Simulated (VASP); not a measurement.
VASP runs on Ga (space group Cmce) share one base input (PBE GGA, plane waves, VASP's PBE PAW potentials (set 64)) and change the settings named in each case.

File POSCAR:
```
Ga
1
    2.1776880000    -3.7332670000     0.0000000000
    2.1776880000     3.7332670000     0.0000000000
    0.0000000000     0.0000000000     4.4766900000
Ga
4
Direct
  0.6557000000   0.3443000000   0.4154000000
  0.3443000000   0.6557000000   0.5846000000
  0.8443000000   0.1557000000   0.9154000000
  0.1557000000   0.8443000000   0.0846000000
```

### KPOINTS
```
Automatic mesh
0
Gamma
6 6 5
0 0 0
```

**INCAR**
```
SIGMA = 0.05   # width (eV)
LASPH = .True.   # aspherical one-centre terms
EDIFF = 1E-6
ISMEAR = 1
NELM = 100
SYSTEM = Ga
PREC = Accurate
LREAL = .False.   # projection in real space or not
ISIF = 2   # forces and stress, cell fixed
LCHARG = .False.
LWAVE = .False.
GGA = PE
ENCUT = 300   # plane-wave cut-off (eV)
LMAXMIX = 4   # l cut-off of mixed one-centre charges
ALGO = Normal
```

POTCAR, in this order: Ga_d (PBE.64 set). Program: vasp_std.

| change | E(σ→0) (eV/atom) | pressure (GPa) | largest force (eV/Å) | −TS (eV) |
|---|---|---|---|---|
| base run | -2.8656 | 7.06 | 0.062 | 0.0003 |
| EDIFF = 1E-09, ENCUT = 420, KPOINTS 9×9×7 Γ-centred mesh | -2.8603 | [?] | [?] | -0.0003 |
| GGA removed, KPOINTS 4×4×4 Γ-centred mesh, POTCAR Ga_d (LDA.64 set) | -3.6242 | 0.82 | 0.238 | -0.0004 |
| EDIFF = 1E-03, ENCUT = 180, ISMEAR = 0, SIGMA = 0.5, KPOINTS 3×3×3 Γ-centred mesh shifted by (0.5, 0.5, 0.5) | -1.4781 | -150.20 | 0.382 | -0.1577 |

Question: What belongs in the gaps?

Answer: 
- EDIFF = 1E-09, ENCUT = 420, KPOINTS 9×9×7 Γ-centred mesh, pressure (GPa): 6.94
- EDIFF = 1E-09, ENCUT = 420, KPOINTS 9×9×7 Γ-centred mesh, largest force (eV/Å): 0.048

Energies of different potentials or functionals have different zeros.  The pressure of -150.20 GPa at 180 eV is mostly a Pulay error of the far too low cut-off, not a property of Ga; at 300 eV the pressure can still carry a smaller one.

Left out are runs that ran out of time, are held back, or changed the cell or the kind of run, fixed moments of cells without a moment, rows past the twelfth, gaps on odd meshes, pressures of charged cells and columns that move by less than the noise.

The structure comes from a computed database's Ga entry; how it stands against other phases isn't given here. The cell was not relaxed at this level, forces remain on its atoms, its lattice was scaled by up to 2.5 %.
